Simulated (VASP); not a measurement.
# TiAs (Pm-3m) in VASP: further runs

The runs below take TiAs through single point, with PBEsol, PBE.

Program: VASP 6.6.1. These are calculated values, not measurements. Logs are shortened: lines on timing, memory, paths and dates and some standing lists are left out, and cuts for length are marked.

**1. The cell of the first run**

Symmetry: Pm-3m, No. 221, cubic system. The conventional cell has a = 3.195 Å, b = 3.195 Å, c = 3.195 Å, α = 90.00°, β = 90.00°, γ = 90.00°. Within 3.6 Å of Ti (site symmetry m-3m) lie 8 As at 2.77 Å and 6 Ti at 3.19 Å. Within 3.6 Å of As (site symmetry m-3m) lie 8 Ti at 2.77 Å and 6 As at 3.19 Å.

**2. Single point, PBEsol, non-collinear spin, zero start, spin-orbit coupling**

INCAR

```
ALGO     = Normal         # electronic algorithm
EDIFF    = 1E-6           # SCF threshold, eV
ENCUT    = 500            # plane-wave cutoff, eV
GGA      = PS             # functional
GGA_COMPAT= F            
ISIF     = 2              # what is computed and relaxed
ISMEAR   = -1             # smearing method
LASPH    = T              # aspherical terms in the spheres
LCHARG   = F              # write CHGCAR
LMAXMIX  = 4              # l up to which the mixer works
LORBIT   = 11             # projections on sites
LORBMOM  = T            
LREAL    = F              # projectors in reciprocal space
LSORBIT  = T              # spin-orbit coupling
LWAVE    = F              # write WAVECAR
MAGMOM   = 0 0 0 0 0 0    # initial moments
NBANDS   = 29             # bands
NELM     = 200            # most SCF steps
PREC     = Accurate       # precision mode
SIGMA    = 0.05           # smearing width, eV
```

KPOINTS

```
k-points
0
Gamma
  6 6 6
```

POSCAR

```
TiAs
1.0
    3.1946100000      0.0000000000      0.0000000000
    0.0000000000      3.1946100000      0.0000000000
    0.0000000000      0.0000000000      3.1946100000
Ti As
1 1
Direct
    0.5000000000      0.5000000000      0.5000000000
    0.0000000000      0.0000000000      0.0000000000
```

Potentials or basis: VASP PAW PBE potentials, release 64 (Ti_sv, As).

Command:

```console
$ cat potpaw_PBE.64/Ti_sv/POTCAR potpaw_PBE.64/As/POTCAR > POTCAR
$ mpirun -np 1 vasp_ncl > vasp.out
```

OUTCAR:

```text
EDIFF = 1E-6
   ENCUT = 500
   GGA = PS
   ISIF = 2
   ISMEAR = -1
   LASPH = T
   LORBIT = 11
   LREAL = F
   LSORBIT = T
   NELM = 200
   PREC = Accurate

 ion  position               nearest neighbor table
   1  0.500  0.500  0.500-   2 2.77   2 2.77   2 2.77   2 2.77   2 2.77   2 2.77   2 2.77   2 2.77

   2  0.000  0.000  0.000-   1 2.77   1 2.77   1 2.77   1 2.77   1 2.77   1 2.77   1 2.77   1 2.77

  LATTYP: Found a simple cubic cell.
 ALAT       =     3.1946100000

  Lattice vectors:

 A1 = (   3.1946100000,   0.0000000000,   0.0000000000)
 A2 = (   0.0000000000,   3.1946100000,   0.0000000000)
 A3 = (   0.0000000000,   0.0000000000,   3.1946100000)

Analysis of symmetry for initial positions (statically):
=====================================================================
 Subroutine PRICEL returns:
 Original cell was already a primitive cell.

 Routine SETGRP: Setting up the symmetry group for a
 simple cubic supercell.

 Subroutine GETGRP returns: Found 48 space group operations
 (whereof 48 operations were pure point group operations)
 out of a pool of 48 trial point group operations.

The static configuration has the point symmetry O_h .

Analysis of symmetry for dynamics (positions and initial velocities):
=====================================================================
 Subroutine PRICEL returns:
 Original cell was already a primitive cell.

 Routine SETGRP: Setting up the symmetry group for a
 simple cubic supercell.

 Subroutine GETGRP returns: Found 48 space group operations
 (whereof 48 operations were pure point group operations)
 out of a pool of 48 trial point group operations.

The dynamic configuration has the point symmetry O_h .

Analysis of structural, dynamic, and magnetic symmetry:
=====================================================================
 Subroutine PRICEL returns:
 Original cell was already a primitive cell.

 Routine SETGRP: Setting up the symmetry group for a
 simple cubic supercell.

 Subroutine GETGRP returns: Found 48 space group operations
 (whereof 48 operations were pure point group operations)
 out of a pool of 48 trial point group operations.

The overall configuration has the point symmetry O_h .

 Subroutine INISYM returns: Found 48 space group operations
 (whereof 48 operations are pure point group operations),
 and found     1 'primitive' translations

----------------------------------------------------------------------------------------

                                     Primitive cell

  volume of cell :      32.6027

  direct lattice vectors                    reciprocal lattice vectors
     3.194610000  0.000000000  0.000000000     0.313027255  0.000000000  0.000000000
     0.000000000  3.194610000  0.000000000     0.000000000  0.313027255  0.000000000
     0.000000000  0.000000000  3.194610000     0.000000000  0.000000000  0.313027255

  length of vectors
     3.194610000  3.194610000  3.194610000     0.313027255  0.313027255  0.313027255

  position of ions in fractional coordinates (direct lattice)
     0.500000000  0.500000000  0.500000000
     0.000000000  0.000000000  0.000000000

  ion indices of the primitive-cell ions
   primitive index   ion index
                 1           1
                 2           2

----------------------------------------------------------------------------------------

 KPOINTS: k-points

Automatic generation of k-mesh.
 Grid dimensions read from file:
 generate k-points for:    6    6    6

 Generating k-lattice:

  Cartesian coordinates                     Fractional coordinates (reciprocal lattice)
     0.052171209  0.000000000  0.000000000     0.166666667  0.000000000  0.000000000
     0.000000000  0.052171209  0.000000000     0.000000000  0.166666667  0.000000000
     0.000000000  0.000000000  0.052171209     0.000000000  0.000000000  0.166666667

  Length of vectors
     0.052171209  0.052171209  0.052171209

  Shift w.r.t. Gamma in fractional coordinates (k-lattice)
     0.000000000  0.000000000  0.000000000

 Subroutine IBZKPT returns following result:
 ===========================================

 Found     20 irreducible k-points:
[... 51 lines left out ...]
   PSTRESS=    0.0 pullay stress
   NELECT =      17.0000    total number of electrons
   NUPDOWN=      -1.0000    fix difference up-down
   EMIN   =  10.00;   EMAX   =-10.00  energy-range for DOS
   EFERMI =   0.00;   METHOD = LEGACY
   ISMEAR =    -1;   SIGMA  =   0.05  broadening in eV -4-tet -1-fermi 0-gaus
   EFERMI_NEDOS =   21; number of points for ismear=-14 and -15
   IALGO  =     38    algorithm
   IMIX   =      4    mixing-type and parameters
     AMIX     =   0.40;   BMIX     =  1.00
     AMIX_MAG =   1.60;   BMIX_MAG =  1.00
  volume/ion in A,a.u.               =      16.30       110.01
  Fermi-wavevector in a.u.,A,eV,Ry     =   1.317670  2.490035 23.623169  1.736254
  Thomas-Fermi vector in A             =   2.447694
   LORBIT       =     11    0 simple, 1 ext, 2 COOP (PROOUT), +10 PAW based schemes
   GGA     = PS    functional components
   LHFCALC =     F    Hartree Fock is set to
   AEXX    =    0.0000 exact exchange contribution
   IVDW    =     0    specifies the selected vdW correction
   LEPSILON=     F    determine dielectric tensor
   LRPA    =     F    only Hartree local field effects (RPA)
  energy-cutoff  :      500.00
  volume of cell :       32.60
 maximum number of plane-waves:      1688
 NGX is ok and might be reduce to    24
   NGX = 11   NGY = 11   NGZ = 11

 number of electron      16.9999996 magnetization       0.0000000      0.0000000      0.0000000

 number of electron      16.9999996 magnetization      -0.0000000     -0.0000000     -0.0000000

 number of electron      16.9999996 magnetization       0.0000000     -0.0000000     -0.0000000

 number of electron      16.9999996 magnetization       0.0000000     -0.0000000      0.0000000

 Free energy of the ion-electron system (eV)
  ---------------------------------------------------
  ext. energy  EPLUGINS =         0.00000000
  ---------------------------------------------------
  free energy    TOTEN  =       -14.73514717 eV

  energy without entropy =      -14.71085787  energy(sigma->0) =      -14.72300252

 E-fermi :   8.3489     XC(G=0): -11.7222

 val. band max:        8.3253218797   @ k =   0.1667   0.0000   0.0000
 cond. band min:       8.3618203969   @ k =   0.3333   0.3333   0.0000
 fundamental gap:      0.0364985172
 Fermi energy:         8.3489397704

 k-point     1 :       0.0000    0.0000    0.0000
  band No.  band energies     occupation
      1     -48.2951      1.00000
      2     -48.2951      1.00000
      3     -25.0298      1.00000
      4     -25.0298      1.00000
      5     -24.3811      1.00000
      6     -24.3811      1.00000
[... 629 lines left out ...]
     28      13.2244      0.00000
     29      13.3240      0.00000

------------------------ aborting loop because EDIFF is reached ----------------------------------------

  FORCE on cell =-STRESS in cart. coord.  units (eV):
  Direction    XX          YY          ZZ          XY          YZ          ZX
  --------------------------------------------------------------------------------------
  -------------------------------------------------------------------------------------
  Total       -0.8657072     -0.8657072     -0.8657072      0.0000000     -0.0000000      0.0000000
  in kB      -42.5429979    -42.5429979    -42.5429979      0.0000000     -0.0000000      0.0000000
  external PRESSURE =     -42.5429979 kB  Pullay stress =       0.0000000 kB

 VOLUME and BASIS-vectors are now :
 -----------------------------------------------------------------------------
  energy-cutoff  :      500.00
  volume of cell :       32.60
      direct lattice vectors                 reciprocal lattice vectors
     3.194610000  0.000000000  0.000000000     0.313027255  0.000000000  0.000000000
     0.000000000  3.194610000  0.000000000     0.000000000  0.313027255  0.000000000
     0.000000000  0.000000000  3.194610000     0.000000000  0.000000000  0.313027255

 POSITION                                       TOTAL-FORCE (eV/Angst)
 -----------------------------------------------------------------------------------
      1.59730      1.59730      1.59730         0.000000      0.000000      0.000000
      0.00000      0.00000      0.00000         0.000000      0.000000      0.000000
 -----------------------------------------------------------------------------------
    total drift:                                0.000000     -0.000000     -0.000000

  FREE ENERGIE OF THE ION-ELECTRON SYSTEM (eV)
  ---------------------------------------------------
  free  energy   TOTEN  =       -14.7351471668 eV

  energy  without entropy=      -14.7108578681  energy(sigma->0) =      -14.72300252

 orbital moment (x)

 # of ion     p       d       tot
 ----------------------------------------
  1         0.000  -0.000  -0.000
  2         0.000   0.000   0.000
 ----------------------------------------
            0.000  -0.000  -0.000

 orbital moment (y)

 # of ion     p       d       tot
 ----------------------------------------
  1        -0.000   0.000   0.000
  2         0.000   0.000   0.000
 ----------------------------------------
            0.000   0.000   0.000

 orbital moment (z)

 # of ion     p       d       tot
 ----------------------------------------
  1         0.000   0.000   0.000
  2        -0.000   0.000  -0.000
 ----------------------------------------
           -0.000   0.000   0.000

 Spin-Orbit-Coupling matrix elements

 Ion:    1  E_soc:     -0.0120845
 l=   1
     0.0000000    -0.0017910    -0.0017910
    -0.0017910     0.0000000    -0.0017910
    -0.0017910    -0.0017910     0.0000000
 l=   2
     0.0000000    -0.0000243     0.0000000    -0.0000243    -0.0001988
    -0.0000243     0.0000000    -0.0001491    -0.0000243    -0.0000497
     0.0000000    -0.0001491     0.0000000    -0.0001491     0.0000000
    -0.0000243    -0.0000243    -0.0001491     0.0000000    -0.0000497
    -0.0001988    -0.0000497     0.0000000    -0.0000497     0.0000000
 l=   3
     0.0000000     0.0000000     0.0000000     0.0000000     0.0000000     0.0000000     0.0000000
     0.0000000     0.0000000     0.0000000     0.0000000     0.0000000     0.0000000     0.0000000
     0.0000000     0.0000000     0.0000000     0.0000000     0.0000000     0.0000000     0.0000000
     0.0000000     0.0000000     0.0000000     0.0000000     0.0000000     0.0000000     0.0000000
     0.0000000     0.0000000     0.0000000     0.0000000     0.0000000     0.0000000     0.0000000
     0.0000000     0.0000000     0.0000000     0.0000000     0.0000000     0.0000000     0.0000000
     0.0000000     0.0000000     0.0000000     0.0000000     0.0000000     0.0000000     0.0000000

 Ion:    2  E_soc:     -0.0265106
 l=   1
     0.0000000    -0.0044118    -0.0044118
    -0.0044118     0.0000000    -0.0044118
    -0.0044118    -0.0044118     0.0000000
 l=   2
     0.0000000     0.0000033     0.0000000     0.0000033    -0.0000099
     0.0000033     0.0000000    -0.0000074     0.0000033    -0.0000025
     0.0000000    -0.0000074     0.0000000    -0.0000074     0.0000000
     0.0000033     0.0000033    -0.0000074     0.0000000    -0.0000025
    -0.0000099    -0.0000025     0.0000000    -0.0000025     0.0000000
 l=   3
     0.0000000     0.0000000     0.0000000     0.0000000     0.0000000     0.0000000     0.0000000
     0.0000000     0.0000000     0.0000000     0.0000000     0.0000000     0.0000000     0.0000000
     0.0000000     0.0000000     0.0000000     0.0000000     0.0000000     0.0000000     0.0000000
     0.0000000     0.0000000     0.0000000     0.0000000     0.0000000     0.0000000     0.0000000
     0.0000000     0.0000000     0.0000000     0.0000000     0.0000000     0.0000000     0.0000000
     0.0000000     0.0000000     0.0000000     0.0000000     0.0000000     0.0000000     0.0000000
     0.0000000     0.0000000     0.0000000     0.0000000     0.0000000     0.0000000     0.0000000

 total charge

# of ion       s       p       d       tot
------------------------------------------
    1        2.164   6.095   1.959  10.219
    2        1.240   1.535   0.051   2.827
--------------------------------------------------
tot          3.405   7.631   2.010  13.046

 magnetization (x)

# of ion       s       p       d       tot
------------------------------------------
    1       -0.000   0.000  -0.000  -0.000
    2        0.000  -0.000   0.000  -0.000
--------------------------------------------------
tot         -0.000  -0.000  -0.000  -0.000

 magnetization (y)

# of ion       s       p       d       tot
------------------------------------------
    1       -0.000   0.000  -0.000  -0.000
    2       -0.000  -0.000  -0.000  -0.000
--------------------------------------------------
tot         -0.000   0.000  -0.000  -0.000

 magnetization (z)

# of ion       s       p       d       tot
------------------------------------------
    1        0.000   0.000   0.000   0.000
    2        0.000   0.000   0.000   0.000
--------------------------------------------------
tot          0.000   0.000   0.000   0.000
```

Wall time 32 s (1 thread of Intel Xeon Platinum 8259CL at 2.50GHz (Skylake/Cascade Lake), shared host); peak memory 0.2 GiB.

Results:

| Property | Result |
| --- | --- |
| Free energy | -14.7351 eV |
| Pressure | -4.3 GPa |
| Net moment | 0.00 μB per cell |
| Valence electrons inside the program's atomic spheres | Ti 10.22; As 2.83 |

Moments on the atoms (μB; x, y, z):
```
Ti  0.00 0.00 0.00
As  0.00 0.00 0.00
```

Caveat: the PAW data sets were made with another functional, which shifts forces and pressure a little.

**3. Single point, PBE**

INCAR

```
PREC = Accurate
ENCUT = 500
EDIFF = 1E-6
ISMEAR = -1
SIGMA = 0.03
LREAL = F
LASPH = T
NELM = 120
ALGO = Normal
ISIF = 2
LWAVE = F
LCHARG = F
GGA = PE
NBANDS = 16
GGA_COMPAT = F
```

KPOINTS

```
regular mesh
0
Gamma
  5 5 5
```

POSCAR is that of step 2.

Potentials or basis: VASP PAW PBE potentials, release 64 (Ti_sv, As).

Command:

```console
$ cat potpaw_PBE.64/Ti_sv/POTCAR potpaw_PBE.64/As/POTCAR > POTCAR
$ mpirun -np 1 vasp_std > vasp.out
```

Wall time 6.7 s (1 thread of Intel Xeon 6975P-C, shared host); peak memory 0.14 GiB.

The run converged. Its results:

| Item | Value |
| --- | --- |
| Free energy | -13.6410 eV |
| Pressure | 1.0 GPa |

Levels at points of the mesh, in eV from the Fermi level:
```csv
k point,band 6,band 7,band 8,band 9,band 10,band 11
"(0.00, 0.00, 0.00)",-1.23,-1.23,0.85,0.85,0.85,1.84
```

Caveat: the k points lie up to 0.39 Å⁻¹ apart.

**4. Single point, PBE**

This run uses another cell than the first one, of 15.32 Å³/atom, 0.940 times its volume.

INCAR

```
PREC = Accurate
ENCUT = 500
EDIFF = 1E-6
ISMEAR = -1
SIGMA = 0.05
LREAL = False
LASPH = True
NELM = 120
ALGO = Normal
ISIF = 2
LWAVE = False
LCHARG = False
GGA = PE
NBANDS = 16
GGA_COMPAT = False
```

KPOINTS

```
Automatic mesh
0
Gamma
  8 8 8
```

POSCAR

```
TiAs
1.0
    3.1293955788      0.0000000000      0.0000000000
    0.0000000000      3.1293955788      0.0000000000
    0.0000000000      0.0000000000      3.1293955788
Ti As
1 1
Direct
    0.5000000000      0.5000000000      0.5000000000
    0.0000000000      0.0000000000      0.0000000000
```

Command:

```console
$ cat potpaw_PBE.64/Ti_sv/POTCAR potpaw_PBE.64/As/POTCAR > POTCAR
$ mpirun -np 1 vasp_std > vasp.out
```

Wall time 9.5 s (1 thread of Intel Xeon 6975P-C, shared host); peak memory 0.14 GiB.

The run converged. Its results:

* Free energy: -13.6081 eV
* Pressure: 8.4 GPa

Levels at points of the mesh, in eV from the Fermi level:
```tsv
k point	band 4	band 5	band 6	band 7	band 8	band 9	band 10	band 11	band 12	band 13
(0.00, 0.00, 0.00)	-32.94	-13.71	-1.41	-1.41	0.85	0.85	0.85	1.99	1.99	1.99
(0.50, 0.00, 0.00)	-32.92	-11.56	-7.00	-1.05	-1.05	-0.56	2.17	2.96	6.00	6.00
(0.50, 0.50, 0.00)	-32.90	-10.58	-4.54	-4.54	-1.37	0.85	0.85	2.46	2.97	3.22
(0.50, 0.50, 0.50)	-33.08	-8.23	-5.11	-5.11	-5.11	3.04	3.04	3.32	3.32	3.32
```

**5. The runs side by side**

```tsv
level	spin	cell	k mesh	smearing	gap on the mesh (eV)	pressure (GPa)
PBEsol	non-collinear, zero start, SOC	a = 3.195 Å, 2 atoms	6 × 6 × 6	fermi-dirac 0.05 eV	-	-4.3
PBE	off	a = 3.195 Å, 2 atoms	5 × 5 × 5	fermi-dirac 0.03 eV	none	1.0
PBE	off	a = 3.129 Å, 2 atoms	8 × 8 × 8	fermi-dirac 0.05 eV	none	8.4
```

Alike in all rows: task single point; potentials or basis VASP PAW PBE potentials, release 64 (Ti_sv, As); cutoff (eV) 500.

Caveats: some runs use coarse meshes; the PAW data sets were made with another functional, which shifts forces and pressure a little (some runs).

Absolute energies hang on the potentials; compare differences alone.
